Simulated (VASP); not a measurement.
# Li3Si (P6_3/mcm) in VASP: single point with PBE

Aim: the single point of Li3Si with PBE.

All numbers are computed with VASP 6.6.1; they aren't measurements. Logs are shortened: lines on timing, memory, paths and dates and some standing lists are left out, and cuts for length are marked.

### 1 The cell of the first run

The typed cell holds 8 atoms: a = 5.093 Å, b = 5.093 Å, c = 5.179 Å, α = 90.00°, β = 90.00°, γ = 120.00°.

### 2 Single point, PBE

INCAR reads:

```
PREC = Accurate
ENCUT = 520
EDIFF = 1E-6
ISMEAR = 0
SIGMA = 0.1
LREAL = F
LASPH = T
NELM = 80
ALGO = Fast
ISIF = 2
LWAVE = F
LCHARG = F
GGA = PE
NBANDS = 23
```

KPOINTS reads:

```
Automatic mesh
0
Gamma
  12 12 8
```

POSCAR reads:

```
Li3Si
1.0
    5.0925292581      0.0000000000      0.0000000000
   -2.5462646290      4.4102597070      0.0000000000
    0.0000000000      0.0000000000      5.1793081719
Li Si
6 2
Direct
    0.5006468297      0.5006468297      0.2500000000
    0.0000000000      0.5006468297      0.7500000000
    0.4993531703      0.0000000000      0.2500000000
    0.4993531703      0.4993531703      0.7500000000
    0.0000000000      0.4993531703      0.2500000000
    0.5006468297      0.0000000000      0.7500000000
    0.0000000000      0.0000000000      0.0000000000
    0.0000000000      0.0000000000      0.5000000000
```

Potentials or basis: VASP PAW PBE potentials, release 64 (Li_sv, Si).

On the command line:

```
$ cat potpaw_PBE.64/Li_sv/POTCAR potpaw_PBE.64/Si/POTCAR > POTCAR
$ mpirun -np 1 vasp_std > vasp.out
```

OUTCAR:

```text
PREC = Accurate
   ENCUT = 520
   EDIFF = 1E-6
   ISMEAR = 0
   LREAL = F
   LASPH = T
   NELM = 80
   ISIF = 2
   GGA = PE

 ion  position               nearest neighbor table
   1  0.501  0.501  0.250-   3 2.55   3 2.55   5 2.55   5 2.55   4 2.59   4 2.59   8 2.85   7 2.85
                             7 2.86   8 2.86
   2  0.000  0.501  0.750-   6 2.55   6 2.55   4 2.55   4 2.55   5 2.59   5 2.59   8 2.85   7 2.85
                             8 2.86   7 2.86
   3  0.499  0.000  0.250-   1 2.55   1 2.55   5 2.55   5 2.55   6 2.59   6 2.59   7 2.85   8 2.85
                             8 2.86   7 2.86
   4  0.499  0.499  0.750-   6 2.55   6 2.55   2 2.55   2 2.55   1 2.59   1 2.59   8 2.85   7 2.85
                             7 2.86   8 2.86
   5  0.000  0.499  0.250-   3 2.55   3 2.55   1 2.55   1 2.55   2 2.59   2 2.59   7 2.85   8 2.85
                             7 2.86   8 2.86
   6  0.501  0.000  0.750-   4 2.55   4 2.55   2 2.55   2 2.55   3 2.59   3 2.59   8 2.85   7 2.85
                             7 2.86   8 2.86
   7  0.000  0.000  0.000-   8 2.59   8 2.59   2 2.85   5 2.85   4 2.85   1 2.85   3 2.85   6 2.85
                             2 2.86   5 2.86   1 2.86   4 2.86   3 2.86   6 2.86
   8  0.000  0.000  0.500-   7 2.59   7 2.59   2 2.85   5 2.85   4 2.85   1 2.85   3 2.85   6 2.85
                             2 2.86   5 2.86   1 2.86   4 2.86   3 2.86   6 2.86

  LATTYP: Found a hexagonal cell.
 ALAT       =     5.0925292581
 C/A-ratio  =     1.0170404350

  Lattice vectors:

 A1 = (   5.0925292581,   0.0000000000,   0.0000000000)
 A2 = (  -2.5462646290,   4.4102597070,   0.0000000000)
 A3 = (   0.0000000000,   0.0000000000,   5.1793081719)

Analysis of symmetry for initial positions (statically):
=====================================================================
 Subroutine PRICEL returns:
 Original cell was already a primitive cell.

 Routine SETGRP: Setting up the symmetry group for a
 hexagonal supercell.

 Subroutine GETGRP returns: Found 24 space group operations
 (whereof 12 operations were pure point group operations)
 out of a pool of 24 trial point group operations.

The static configuration has the point symmetry D_3d.
 The point group associated with its full space group is D_6h.

Analysis of symmetry for dynamics (positions and initial velocities):
=====================================================================
 Subroutine PRICEL returns:
 Original cell was already a primitive cell.

 Routine SETGRP: Setting up the symmetry group for a
 hexagonal supercell.

 Subroutine GETGRP returns: Found 24 space group operations
 (whereof 12 operations were pure point group operations)
 out of a pool of 24 trial point group operations.

The dynamic configuration has the point symmetry D_3d.
 The point group associated with its full space group is D_6h.

 Subroutine INISYM returns: Found 24 space group operations
 (whereof 12 operations are pure point group operations),
 and found     1 'primitive' translations

----------------------------------------------------------------------------------------

                                     Primitive cell

  volume of cell :     116.3240

  direct lattice vectors                    reciprocal lattice vectors
     5.092529258  0.000000000  0.000000000     0.196366078  0.113372008  0.000000000
    -2.546264629  4.410259707  0.000000000     0.000000000  0.226744017  0.000000000
     0.000000000  0.000000000  5.179308172     0.000000000  0.000000000  0.193075980

  length of vectors
     5.092529258  5.092529258  5.179308172     0.226744017  0.226744017  0.193075980

  position of ions in fractional coordinates (direct lattice)
     0.500646830  0.500646830  0.250000000
     1.000000000  0.500646830  0.750000000
     0.499353170  0.000000000  0.250000000
     0.499353170  0.499353170  0.750000000
     1.000000000  0.499353170  0.250000000
     0.500646830  0.000000000  0.750000000
     0.000000000  0.000000000  0.000000000
     0.000000000  0.000000000  0.500000000

  ion indices of the primitive-cell ions
   primitive index   ion index
                 1           1
                 2           2
                 3           3
                 4           4
                 5           5
                 6           6
                 7           7
                 8           8

----------------------------------------------------------------------------------------

 KPOINTS: Automatic mesh

Automatic generation of k-mesh.
 Grid dimensions read from file:
 generate k-points for:   12   12    8

 Generating k-lattice:

  Cartesian coordinates                     Fractional coordinates (reciprocal lattice)
     0.016363840  0.009447667  0.000000000     0.083333333 -0.000000000  0.000000000
     0.000000000  0.018895335  0.000000000     0.000000000  0.083333333  0.000000000
     0.000000000  0.000000000  0.024134497     0.000000000  0.000000000  0.125000000

  Length of vectors
     0.018895335  0.018895335  0.024134497

  Shift w.r.t. Gamma in fractional coordinates (k-lattice)
     0.000000000  0.000000000  0.000000000

 Subroutine IBZKPT returns following result:
 ===========================================

 Found     95 irreducible k-points:

 Following reciprocal coordinates:
            Coordinates               Weight
  0.000000  0.000000  0.000000      1.000000
  0.083333  0.000000  0.000000      6.000000
  0.166667  0.000000  0.000000      6.000000
  0.250000  0.000000  0.000000      6.000000
  0.333333 -0.000000  0.000000      6.000000
  0.416667  0.000000  0.000000      6.000000
[... 16 lines left out ...]
  0.250000  0.000000  0.125000     12.000000
  0.333333 -0.000000  0.125000     12.000000
 [... further k-points ...]
   k-points           NKPTS =     95   k-points in BZ     NKDIM =     95   number of bands    NBANDS=     23
   number of dos      NEDOS =    301   number of ions     NIONS =      8
   total plane-waves  NPLWV =  64000
   dimension x,y,z NGX =    40 NGY =   40 NGZ =   40
   dimension x,y,z NGXF=    80 NGYF=   80 NGZF=   80
   ions per type =               6   2
   NGX,Y,Z   is equivalent  to a cutoff of  13.06, 13.06, 12.84 a.u.
   NGXF,Y,Z  is equivalent  to a cutoff of  26.12, 26.12, 25.68 a.u.
 SYSTEM =  unknown system
   PREC   = accura    normal or accurate (medium, high low for compatibility)
   ISTART =      0    job   : 0-new  1-cont  2-samecut
   ICHARG =      2    charge: 1-file 2-atom 10-const
   ISPIN  =      1    spin polarized calculation?
   LNONCOLLINEAR =      F non collinear calculations
   LSORBIT =      F    spin-orbit coupling
   LASPH  =      T    aspherical Exc in radial PAW
   ENCUT  =  520.0 eV  38.22 Ry    6.18 a.u.   9.47  9.47  9.63*2*pi/ulx,y,z
   NELM   =     80;   NELMIN=  2; NELMDL= -5     # of ELM steps
   EDIFF  = 0.1E-05   stopping-criterion for ELM
   LREAL  =      F    real-space projection
   EDIFFG = 0.1E-04   stopping-criterion for IOM
   NSW    =      0    number of steps for IOM
   IBRION =     -1    ionic relax: 0-MD 1-quasi-New 2-CG
   NFREE  =      0    steps in history (QN), initial steepest desc. (CG)
   ISIF   =      2    stress and relaxation
   ISYM   =      2    0-nonsym 1-usesym 2-fastsym
   POTIM  = 0.5000    time-step for ionic-motion
   TEBEG  =    0.0;   TEEND  =   0.0 temperature during run
   PSTRESS=    0.0 pullay stress
   NELECT =      26.0000    total number of electrons
   NUPDOWN=      -1.0000    fix difference up-down
   EMIN   =  10.00;   EMAX   =-10.00  energy-range for DOS
   EFERMI =   0.00;   METHOD = LEGACY
   ISMEAR =     0;   SIGMA  =   0.10  broadening in eV -4-tet -1-fermi 0-gaus
   EFERMI_NEDOS =   21; number of points for ismear=-14 and -15
   IALGO  =     68    algorithm
   IMIX   =      4    mixing-type and parameters
     AMIX     =   0.40;   BMIX     =  1.00
     AMIX_MAG =   1.60;   BMIX_MAG =  1.00
  volume/ion in A,a.u.               =      14.54        98.12
  Fermi-wavevector in a.u.,A,eV,Ry     =   0.993519  1.877478 13.430036  0.987080
  Thomas-Fermi vector in A             =   2.125406
   LORBIT       =      0    0 simple, 1 ext, 2 COOP (PROOUT), +10 PAW based schemes
   GGA     = PE    functional components
   LHFCALC =     F    Hartree Fock is set to
   AEXX    =    0.0000 exact exchange contribution
   IVDW    =     0    specifies the selected vdW correction
   LEPSILON=     F    determine dielectric tensor
   LRPA    =     F    only Hartree local field effects (RPA)
 non-spin polarized calculation
 RMM-DIIS sequential band-by-band and
 Gauss-broadening in eV      SIGMA  =   0.10
  energy-cutoff  :      520.00
  volume of cell :      116.32
 maximum number of plane-waves:      3174
 NGX is ok and might be reduce to    40
   NGX = 19   NGY = 19   NGZ = 19

 number of electron      25.9999943 magnetization

 Free energy of the ion-electron system (eV)
  ---------------------------------------------------
  ext. energy  EPLUGINS =         0.00000000
  ---------------------------------------------------
  free energy    TOTEN  =       -22.78979110 eV

  energy without entropy =      -22.77776971  energy(sigma->0) =      -22.78378040

 E-fermi :   3.6920     XC(G=0):  -8.7714

 val. band max:        3.6793787199   @ k =   0.0833   0.0000   0.2500
 cond. band min:       3.7078071760   @ k =   0.0833   0.0833   0.0000
 fundamental gap:      0.0284284561
 Fermi energy:         3.6920446450

 k-point     1 :       0.0000    0.0000    0.0000
  band No.  band energies     occupation
      1     -42.6371      2.00000
      2     -42.5983      2.00000
      3     -42.5711      2.00000
      4     -42.5711      2.00000
      5     -42.5374      2.00000
      6     -42.5374      2.00000
[... 15 lines left out ...]
     22       7.9646      0.00000
     23       7.9648      0.00000

 k-point     2 :       0.0833    0.0000    0.0000
  band No.  band energies     occupation
      1     -42.6360      2.00000
      2     -42.5974      2.00000
      3     -42.5721      2.00000
      4     -42.5711      2.00000
      5     -42.5383      2.00000
      6     -42.5373      2.00000
[... 15 lines left out ...]
     22       7.9064      0.00000
     23       8.1502      0.00000
[... 544 lines left out ...]
     22       8.8383      0.00000
     23       9.3340      0.00000

 k-point    24 :       0.3333   -0.0000    0.1250
  band No.  band energies     occupation
      1     -42.6216      2.00000
      2     -42.5868      2.00000
      3     -42.5837      2.00000
      4     -42.5699      2.00000
      5     -42.5516      2.00000
      6     -42.5386      2.00000
[... 15 lines left out ...]
     22       9.3292      0.00000
     23      10.0807      0.00000

 [... further k-points ...]
[... 5 lines left out ...]
  --------------------------------------------------------------------------------------
  -------------------------------------------------------------------------------------
  Total       -0.0656575     -0.0656575     -0.0387690     -0.0000000     -0.0000000     -0.0000000
  in kB       -0.9043271     -0.9043271     -0.5339806     -0.0000000     -0.0000000     -0.0000000
  external PRESSURE =      -0.7808783 kB  Pullay stress =       0.0000000 kB

 VOLUME and BASIS-vectors are now :
 -----------------------------------------------------------------------------
  energy-cutoff  :      520.00
  volume of cell :      116.32
      direct lattice vectors                 reciprocal lattice vectors
     5.092529258  0.000000000  0.000000000     0.196366078  0.113372008  0.000000000
    -2.546264629  4.410259707  0.000000000     0.000000000  0.226744017  0.000000000
     0.000000000  0.000000000  5.179308172     0.000000000  0.000000000  0.193075980

 POSITION                                       TOTAL-FORCE (eV/Angst)
 -----------------------------------------------------------------------------------
      1.27478      2.20798      1.29483        -0.000171     -0.000297      0.000000
     -1.27478      2.20798      3.88448         0.000171     -0.000297      0.000000
      2.54297      0.00000      1.29483         0.000342     -0.000000      0.000000
      1.27149      2.20228      3.88448         0.000171      0.000297     -0.000000
     -1.27149      2.20228      1.29483        -0.000171      0.000297     -0.000000
      2.54956      0.00000      3.88448        -0.000342      0.000000     -0.000000
      0.00000      0.00000      0.00000        -0.000000     -0.000000      0.000000
      0.00000      0.00000      2.58965        -0.000000     -0.000000      0.000000
 -----------------------------------------------------------------------------------
    total drift:                                0.000000     -0.000000      0.000000

  FREE ENERGIE OF THE ION-ELECTRON SYSTEM (eV)
  ---------------------------------------------------
  free  energy   TOTEN  =       -22.7897910981 eV

  energy  without entropy=      -22.7777697072  energy(sigma->0) =      -22.78378040
```

Run time: 6.7 min. Hardware: 1 thread of Oxide Virtual Turin-like, shared host; peak memory 0.32 GiB.

Results:

```yaml
Free_energy: -22.7898 eV
Band_gap_on_the_k_mesh: zero (bands 13 and 14 overlap by 2.46 eV)
```

Levels at points of the mesh, in eV from the Fermi level:
```tsv
k point	band 9	band 10	band 11	band 12	band 13	band 14	band 15	band 16	band 17	band 18
(0.00, 0.00, 0.00)	-3.84	-2.86	-2.86	-0.54	-0.26	1.81	1.81	2.42	3.01	3.01
(0.50, 0.00, 0.00)	-4.18	-3.90	-2.88	-1.25	-1.14	0.95	2.44	2.59	3.15	3.40
(0.00, 0.00, 0.50)	-1.55	-1.55	-1.55	-1.55	-0.13	-0.13	1.06	1.06	2.62	2.62
(0.50, 0.00, 0.50)	-3.17	-3.17	-1.68	-1.68	-0.10	-0.10	2.21	2.21	4.33	4.33
```

Caveat: the cutoff is under 1.25 times the usual one of these potentials, so pressure, stress and relaxed cells hold a basis-set (Pulay) error.

The gap in the log of VASP goes by the Fermi energy; the results here count the filled bands.